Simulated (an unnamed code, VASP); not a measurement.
# Two plane-wave programs on InBiF2

```
CELL_PARAMETERS angstrom
5.12194 0.00000 0.00000
-2.56097 4.43573 0.00000
0.00000 0.00000 33.81333
ATOMIC_POSITIONS crystal
In 0.33333 0.66667 0.48036
Bi 0.66667 0.33333 0.46588
F 0.33333 0.66667 0.53929
F 0.66667 0.33333 0.40543
```

The cell was built by a generator and needn't be a form met in nature.

Alike in both runs: functional PBE; dispersion D3(BJ); k mesh 9 × 9 × 1; occupations gaussian, width 0.1 eV; no spin polarisation.

The unnamed code relaxed the structure, and its values are those at the end. VASP's run is a single point on that final structure, the one shown.

|  | VASP | unnamed code |
| --- | --- | --- |
| version | VASP 6.6.1 | unnamed code |
| potentials or method | VASP PAW PBE potentials, release 64 (In_d, Bi_d, F) | scalar-relativistic, plane waves, PAW |
| plane-wave cutoff (eV) | 520 | 420 |
| valence electrons in the cell | 42 | 42 |

|  | VASP | unnamed code | unnamed code less VASP |
| --- | --- | --- | --- |
| gap on the k mesh at the Fermi level (eV) | none | none | - |
| rms of the force components (eV/Å) | 0.071 | 0.001 | -0.0698 |

A gap of «none» marks a metal or a gap that the smearing closes.

Caveats: spin-orbit coupling is left out, which moves the levels of the heavy elements.

How long it took:

- unnamed code: 86 s of wall time on 1 thread of an Intel Xeon Platinum 8375C (Ice Lake), started by `dft run input.yaml --threads 1 --pin off --max-ram 3072MiB --backend cpu --events-out ev --progress --plain --runs-dir out`.

Each time is that of a single run on a host shared with other jobs, which can slow it. The unnamed code's time covers its whole relaxation, of 2 steps. The unnamed code was a development build.
